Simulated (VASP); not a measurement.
```yaml
crystal:
  lattice:
    - [5.11702, 2.55234, 2.55234]
    - [2.55234, 5.11702, 2.55234]
    - [2.55234, 2.55234, 5.11702]
  atoms:
    - { symbol: Mn, position: [0.00000, 0.00000, 0.00000], spin: 4.1 }
    - { symbol: Mn, position: [0.50000, 0.50000, 0.50000], spin: -4.1 }
    - { symbol: S, position: [0.25000, 0.25000, 0.25000] }
    - { symbol: S, position: [0.75000, 0.75000, 0.75000] }
```

Method: PBE GGA, VASP's PBE PAW potentials (set 64) (plane waves; VASP). Run with 480 eV cut-off, 8×8×8 Γ-centred mesh, Gaussian smearing of 0.050 eV, potentials Mn_pv S.

**Question.** Estimate the cell moment, energy per atom (σ→0), band gap (on the k-mesh) with the smallest direct gap where there is one.

**Answer.** 
| Quantity | Result |
|---|---|
| band gap (on the k-mesh) | 0.68 eV |
| smallest direct gap (on the k-mesh) | 1.08 eV |
| cell moment | 0.00 μB |
| energy per atom (σ→0) | -7.109 eV/atom |

**Question.** Give the moment on each site (PAW-sphere projection).

**Answer.** 
| site | moment (μB) |
|---|---|
| Mn1 | 4.14 |
| Mn2 | -4.14 |
| S3 | 0.00 |
| S4 | 0.00 |

The compound is MnS in the rock salt, AFM-II order structure. It was relaxed first, which changed the volume by -5 %.
